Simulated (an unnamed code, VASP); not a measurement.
# Cu3W10 (Cu(111) on W(110), film 0.0 A thick) in two plane-wave programs, part 3 of 3

Wanted: the spread between two codes on one cell, functional and k mesh. The cell is taken from a series of runs on this material, whose earlier steps may have relaxed, scaled, displaced or heated it; both programs get it as it stands.

VASP 6.6.1 and the unnamed code.

So far. Step 4 (Comparison): The forces differ by 69 meV/Å r.m.s., which is 17.6 % of the r.m.s. force of 0.392 eV/Å (both taken over all components). Where the cell holds vacuum, a pressure given here is an average over it and none of the material.

### 6. VASP: single point, PBE, pair 2

Level of this step: PBE; plane waves and PAW (W, Cu) (VASP).

The same cell, functional, mesh and smearing now go to VASP, with its own data sets.

File INCAR:

```
SYSTEM = Cu3W10
PREC = Accurate
ENCUT = 520
EDIFF = 1E-06
NELM = 120
ISMEAR = -1
SIGMA = 0.1
LREAL = .FALSE.
ALGO = Normal
GGA = PE
NBANDS = 112
LASPH = .TRUE.
LORBIT = 11
LWAVE = .FALSE.
LCHARG = .FALSE.
ISIF = 2
GGA_COMPAT = .FALSE.
KPAR = 4
```

File POSCAR:

```
Cu3W10
1.0
    5.2817200000      0.0000000000      0.0000000000
   -1.4404700000      6.7904400000      0.0000000000
    0.0000000000      0.0000000000     22.9564100000
W Cu
20 6
Direct
    0.8056600000      0.5982000000      0.3044700000
    0.4966300000      0.5025500000      0.4010300000
    0.7967600000      0.5988700000      0.4997900000
    0.4971200000      0.5029900000      0.5965900000
    0.5984700000      0.1988700000      0.3059100000
    0.2957000000      0.0994900000      0.4022700000
    0.5952600000      0.1991100000      0.5005800000
    0.2972000000      0.0992700000      0.6027600000
    0.4028600000      0.7979900000      0.3048200000
    0.0962400000      0.6992100000      0.4034900000
    0.3974800000      0.8006400000      0.5010000000
    0.0954000000      0.6951700000      0.5968600000
    0.1959600000      0.4006900000      0.3063700000
    0.9026600000      0.2994300000      0.4022600000
    0.1981000000      0.3984800000      0.5007000000
    0.8923200000      0.2994000000      0.5954300000
    0.0009500000      0.0018200000      0.3051900000
    0.6977500000      0.8966300000      0.4027300000
    0.9996400000      0.0001700000      0.5010700000
    0.7019900000      0.9001700000      0.5955500000
    0.4273600000      0.7783400000      0.6776300000
    0.3000500000      0.1037500000      0.7048000000
    0.6687200000      0.4296100000      0.6875900000
    0.9335100000      0.7827700000      0.6878100000
    0.7963600000      0.1032900000      0.6857200000
    0.1692100000      0.4238000000      0.6776300000
```

File KPOINTS:

```
Automatic mesh
0
Gamma
4 3 1
0 0 0
```

Potentials, in the order of the species: W and Cu (PBE family, release 64).

Command:

```bash
$ mpirun -np 4 vasp_std
```

Numbers of over 12 decimals in the logs are rounded to 6 here.

Output:

```text
[banner, memory and clock lines left out]
running    4 mpi-ranks, on    1 nodes
[...]
[... a notice as in an earlier step ...]

 LDA part: xc-table for (Slater+PW92), standard interpolation
 POSCAR, INCAR and KPOINTS ok, starting setup
[...]
entering main loop
       N       E                     dE             d eps       ncg     rms          rms(c)
DAV:   1     0.152359041401E+04    0.15236E+04   -0.71803E+04  1568   0.154E+03
DAV:   2     0.420152438342E+02   -0.14816E+04   -0.13649E+04  1680   0.388E+02
DAV:   3    -0.251920145007E+03   -0.29394E+03   -0.27272E+03  2496   0.186E+02
DAV:   4    -0.291407478247E+03   -0.39487E+02   -0.37223E+02  2704   0.730E+01
[...]
DAV:  39    -0.268719412047E+03   -0.33547E-05   -0.75790E-07  1048   0.622E-03    0.193E-03
DAV:  40    -0.268719413723E+03   -0.16759E-05   -0.44508E-07  1000   0.996E-03    0.883E-04
DAV:  41    -0.268719414416E+03   -0.69381E-06   -0.25901E-07   960   0.634E-03
   1 F= -.26871941E+03 E0= -.26845761E+03  d E =-.523603E+00
```

OUTCAR, selected parts (step 6):

```text
  Total      -22.2794003    -18.6712325      6.8384766     -2.4436681     -0.1280766      0.5020731
  in kB      -43.3547630    -36.3334223     13.3073839     -4.7552740     -0.2492317      0.9770128
  external PRESSURE =     -22.1269338 kB  Pullay stress =       0.0000000 kB

 POSITION                                       TOTAL-FORCE (eV/Angst)
 -----------------------------------------------------------------------------------
      3.39358      4.06204      6.98954        -0.382615      0.192992      0.872150
      1.89915      3.41254      9.20621         0.331083     -0.294532      0.008284
      3.34561      4.06659     11.47338        -0.000326     -0.006150     -0.111032
      1.90111      3.41552     13.69556        -0.062253      0.220435     -1.731994
      2.87448      1.35041      7.02260         0.067660     -0.031490      0.595174
      1.41849      0.67558      9.23468         0.351441     -0.063221     -0.416770
      2.85718      1.35204     11.49152         0.023556      0.017586     -0.119359
      1.42673      0.67409     13.83721        -0.028016     -0.017981     -1.344081
      0.97831      5.41870      6.99757        -0.115429      0.173656      0.728146
     -0.49888      4.74794      9.26268         0.092429      0.019603     -0.912777
      0.94608      5.43670     11.50116        -0.004590      0.037101     -0.086309
     -0.49750      4.72051     13.70176         0.052825     -0.248888     -1.671767
      0.45782      2.72086      7.03316         0.281079     -0.022300      0.232643
      4.33628      2.03326      9.23445        -0.582659     -0.083162     -0.397826
[...]
-----------------------------------------------------------------------------------
    total drift:                               -0.001109      0.000982     -0.004566

  FREE ENERGIE OF THE ION-ELECTRON SYSTEM (eV)
  ---------------------------------------------------
  free  energy   TOTEN  =      -268.7194144165 eV

  energy  without entropy=     -268.1958116392  energy(sigma->0) =     -268.45761303

[... 2 parts as in an earlier step ...]

[... 1 further part left out ...]
[key lines of the parts left out:]
E-fermi :   1.2908
```

### 7. Differences

What differs besides the data sets and the points named for the pairs above, as far as they apply: the data sets hold 394 valence electrons in the unnamed code (on its default PAW (the set named soft_2) files) and 186 in VASP. Total energies have different zeros and are not compared.

Forces on 10 of the 26 atoms, those with the largest forces and the largest differences (eV/Å; atoms numbered as in POSCAR):

```
atom        unnamed x, y, z           VASP x, y, z
  W4  -0.065, 0.221, -1.607  -0.062, 0.220, -1.732
  W5   0.055, -0.024, 0.411   0.068, -0.031, 0.595
 W12  0.059, -0.243, -1.546  0.053, -0.249, -1.672
 W13   0.310, -0.040, 0.027   0.281, -0.022, 0.233
 W16  -0.212, 0.050, -1.606  -0.211, 0.059, -1.749
 W17  -0.003, -0.287, 0.574  -0.002, -0.267, 0.759
 W20  0.269, -0.015, -1.605  0.268, -0.021, -1.752
Cu21  -0.208, -0.058, 1.378  -0.200, -0.058, 1.343
Cu22    0.015, 0.013, 1.422    0.015, 0.013, 1.387
Cu23   0.367, -0.089, 1.377   0.357, -0.081, 1.340
```

The forces differ by 61 meV/Å r.m.s., which is 9.7 % of the r.m.s. force of 0.622 eV/Å (both taken over all components). Where the cell holds vacuum, a pressure given here is an average over it and none of the material.

### 8. VASP: single point, PBE, pair 3

With cell and atoms fixed, the geometry can't cause a difference; cores, projectors, grids and the points listed under the comparison can.

INCAR is that of step 6.

Edit POSCAR of step 6 so:

```diff
@@ -28,7 +28,7 @@
     0.7019900000      0.9001700000      0.5955500000
-    0.4273600000      0.7783400000      0.6776300000
-    0.3000500000      0.1037500000      0.7048000000
-    0.6687200000      0.4296100000      0.6875900000
-    0.9335100000      0.7827700000      0.6878100000
-    0.7963600000      0.1032900000      0.6857200000
-    0.1692100000      0.4238000000      0.6776300000
+    0.4273600000      0.7783400000      0.7124800000
+    0.3000500000      0.1037500000      0.7396500000
+    0.6687200000      0.4296100000      0.7224400000
+    0.9335100000      0.7827700000      0.7226600000
+    0.7963600000      0.1032900000      0.7205700000
+    0.1692100000      0.4238000000      0.7124800000
```

KPOINTS is that of step 6.

Command:

```bash
$ mpirun -np 4 vasp_std
```

Output:

```text
[... set-up lines as in an earlier step ...]
 entering main loop
       N       E                     dE             d eps       ncg     rms          rms(c)
DAV:   1     0.149264008298E+04    0.14926E+04   -0.71033E+04  1568   0.154E+03
DAV:   2     0.369911611148E+02   -0.14556E+04   -0.13377E+04  1680   0.385E+02
DAV:   3    -0.249702121764E+03   -0.28669E+03   -0.26610E+03  2552   0.182E+02
DAV:   4    -0.288212711379E+03   -0.38511E+02   -0.35604E+02  2688   0.693E+01
[...]
DAV:  36    -0.266937110835E+03   -0.37589E-05   -0.73079E-07  1048   0.965E-03    0.103E-03
DAV:  37    -0.266937112524E+03   -0.16889E-05   -0.68706E-07  1008   0.810E-03    0.951E-04
DAV:  38    -0.266937113188E+03   -0.66374E-06   -0.33409E-07  1032   0.418E-03
   1 F= -.26693711E+03 E0= -.26664605E+03  d E =-.582120E+00
```

Parts of OUTCAR (step 8):

```text
  Total      -40.0039496    -33.9222762    -28.7536921     -3.1723722     -0.1843399      0.4438747
  in kB      -77.8459801    -66.0113030    -55.9534588     -6.1733011     -0.3587176      0.8637613
  external PRESSURE =     -66.6035806 kB  Pullay stress =       0.0000000 kB

 POSITION                                       TOTAL-FORCE (eV/Angst)
 -----------------------------------------------------------------------------------
      3.39358      4.06204      6.98954        -0.373769      0.185352      0.865495
      1.89915      3.41254      9.20621         0.309737     -0.304031     -0.037328
      3.34561      4.06659     11.47338         0.004890      0.001387      0.336311
      1.90111      3.41552     13.69556         0.014952     -0.186903      0.800764
      2.87448      1.35041      7.02260         0.060986     -0.034737      0.609279
      1.41849      0.67558      9.23468         0.352156     -0.062157     -0.454506
      2.85718      1.35204     11.49152         0.026436      0.011883      0.283575
      1.42673      0.67409     13.83721        -0.010376      0.006118     -0.201316
      0.97831      5.41870      6.99757        -0.113393      0.153988      0.743211
     -0.49888      4.74794      9.26268         0.114648      0.028052     -0.945642
      0.94608      5.43670     11.50116        -0.019953      0.020271      0.271543
     -0.49750      4.72051     13.70176         0.018409      0.185135      0.777481
      0.45782      2.72086      7.03316         0.278279     -0.006702      0.243242
      4.33628      2.03326      9.23445        -0.566304     -0.073625     -0.417604
[...]
-----------------------------------------------------------------------------------
    total drift:                               -0.000398      0.000538      0.003904

  FREE ENERGIE OF THE ION-ELECTRON SYSTEM (eV)
  ---------------------------------------------------
  free  energy   TOTEN  =      -266.9371131879 eV

  energy  without entropy=     -266.3549929535  energy(sigma->0) =     -266.64605307

[... 2 parts as in an earlier step ...]

[... 1 further part left out ...]
[key lines of the parts left out:]
E-fermi :   1.1606
```

### 9. The unnamed code: single point, PBE, pair 3

The same cell, functional, mesh and smearing now go to the unnamed code, which takes its cutoff from its data sets.

The cell is taken from a series of runs on this material, whose earlier steps may have relaxed, scaled, displaced or heated it; both programs get it as it stands.

File input.yaml:

```yaml
crystal:
  lattice:
    - [5.28172, 0.0, 0.0]
    - [-1.44047, 6.79044, 0.0]
    - [0.0, 0.0, 22.95641]
  atoms:
    - { symbol: W, position: [0.80566, 0.5982, 0.30447] }
    - { symbol: W, position: [0.49663, 0.50255, 0.40103] }
    - { symbol: W, position: [0.79676, 0.59887, 0.49979] }
    - { symbol: W, position: [0.49712, 0.50299, 0.59659] }
    - { symbol: W, position: [0.59847, 0.19887, 0.30591] }
    - { symbol: W, position: [0.2957, 0.09949, 0.40227] }
    - { symbol: W, position: [0.59526, 0.19911, 0.50058] }
    - { symbol: W, position: [0.2972, 0.09927, 0.60276] }
    - { symbol: W, position: [0.40286, 0.79799, 0.30482] }
    - { symbol: W, position: [0.09624, 0.69921, 0.40349] }
    - { symbol: W, position: [0.39748, 0.80064, 0.501] }
    - { symbol: W, position: [0.0954, 0.69517, 0.59686] }
    - { symbol: W, position: [0.19596, 0.40069, 0.30637] }
    - { symbol: W, position: [0.90266, 0.29943, 0.40226] }
    - { symbol: W, position: [0.1981, 0.39848, 0.5007] }
    - { symbol: W, position: [0.89232, 0.2994, 0.59543] }
    - { symbol: W, position: [0.00095, 0.00182, 0.30519] }
    - { symbol: W, position: [0.69775, 0.89663, 0.40273] }
    - { symbol: W, position: [0.99964, 0.00017, 0.50107] }
    - { symbol: W, position: [0.70199, 0.90017, 0.59555] }
    - { symbol: Cu, position: [0.42736, 0.77834, 0.71248] }
    - { symbol: Cu, position: [0.30005, 0.10375, 0.73965] }
    - { symbol: Cu, position: [0.66872, 0.42961, 0.72244] }
    - { symbol: Cu, position: [0.93351, 0.78277, 0.72266] }
    - { symbol: Cu, position: [0.79636, 0.10329, 0.72057] }
    - { symbol: Cu, position: [0.16921, 0.4238, 0.71248] }
kpoints:
  mp_grid: { grid: [4, 3, 1] }
hamiltonian:
  xc: pbe
scf:
  occupations: { method: fermi_dirac, width: 0.1 }
output:
  forces: true
  eigenvalues: true
```

Command:

```bash
$ dft run input.yaml --threads 4 --pin off --max-ram 8192MiB --backend cpu --events-out ev --progress --plain --runs-dir out
```

Output:

```text
[...]
Crystal: 26 atoms, lattice volume = 823.336 Å³
Basis set: ecut = 420 eV, 16059 PW (Γ), exchange–correlation on 72×96×320 points (8 copies of the dense FFT grid, shifted against one another)
Bands: 237, of which v1, the nominal top of the filled ones, is band 197 counted from 1 (196 counted from 0)
Symmetry: 1 space group operations
[...]
k-points: 7 of 12 (time reversal used)
[...]
atom   1  W     -0.39404976     0.20543064     0.68794799
  atom   2  W      0.33077012    -0.33048039     0.02475231
  atom   3  W     -0.00361687    -0.00053820     0.29773772
[...]
k-point 1: bands = [... 193 lower, 7.2411, 7.2688, 7.3804, 7.4662, 7.6358, 7.8090, 7.8428, 7.9665, ... 36 higher]
  k-point 2: bands = [... 193 lower, 7.1252, 7.3359, 7.5087, 7.5834, 7.6508, 7.6957, 7.8037, 7.8304, ... 36 higher]
  k-point 6: bands = [... 193 lower, 7.4706, 7.7170, 7.7225, 7.9149, 8.0769, 8.2808, 8.3413, 8.3681, ... 36 higher]
[key lines of the parts left out:]
SCF converged after 11 iterations
Free energy (F): -247431.816882 eV
Fermi energy:    7.662368 eV
```

It took 48 s on 4 threads of Arm Neoverse V2, shared host; peak memory 3.8 GiB.

### 10. Differences

What differs besides the data sets and the points named for the pairs above, as far as they apply: the data sets hold 394 valence electrons in the unnamed code (on its default PAW (the set named soft_2) files) and 186 in VASP. Total energies have different zeros and are not compared.

Forces on 8 of the 26 atoms, those with the largest forces and the largest differences (eV/Å; atoms numbered as in POSCAR):

```
atom         unnamed x, y, z           VASP x, y, z
  W1    -0.394, 0.205, 0.688   -0.374, 0.185, 0.865
  W4    0.021, -0.199, 0.990   0.015, -0.187, 0.801
 W12     0.016, 0.204, 0.965    0.018, 0.185, 0.777
 W13    0.307, -0.023, 0.039   0.278, -0.007, 0.243
 W16    0.214, -0.017, 1.101   0.205, -0.007, 0.897
 W20   -0.215, -0.003, 1.089  -0.204, -0.008, 0.881
Cu21    0.220, 0.051, -0.983   0.220, 0.049, -0.986
Cu26  -0.202, -0.001, -0.999  -0.202, 0.002, -1.003
```

The forces differ by 70 meV/Å r.m.s., which is 16.7 % of the r.m.s. force of 0.420 eV/Å (both taken over all components). Where the cell holds vacuum, a pressure given here is an average over it and none of the material.

### 11. Outcome

| Item | Value |
| --- | --- |
| r.m.s. force difference (single point, PBE, pair 1) | 18 % of the r.m.s. force |
| r.m.s. force difference (single point, PBE, pair 2) | 9.7 % of the r.m.s. force |
| r.m.s. force difference (single point, PBE, pair 3) | 17 % of the r.m.s. force |

What this shows: The r.m.s. force difference is 18 % of the r.m.s. force (single point, PBE, pair 1), beyond the 3 % picked in this series as the mark of a large difference. The data sets hold unlike numbers of valence electrons (394 in the unnamed code and 186 in VASP), so part of the differences may come from the potentials. What causes the difference of the single point, PBE, pair 1 pair stays open here. What causes the difference of the single point, PBE, pair 2 pair stays open here. What causes the difference of the single point, PBE, pair 3 pair stays open here. How closely two codes agree says nothing of how well the functional describes the real material.

[Lines on the potential files, build, host, timing and source positions are cut from VASP's logs without a mark.]

[Logs are printed without paths, hosts, clocks, repeated set-up lines and the standing remarks that a program may print on its own settings, such as how far it seeks lower states.]

[Hosts, paths, dates, database ids (printed as entryN), source tags and the programs' standing remarks are cut or masked in the printed files.]

[VASP runs that did not converge can be left out without a line of their own.]
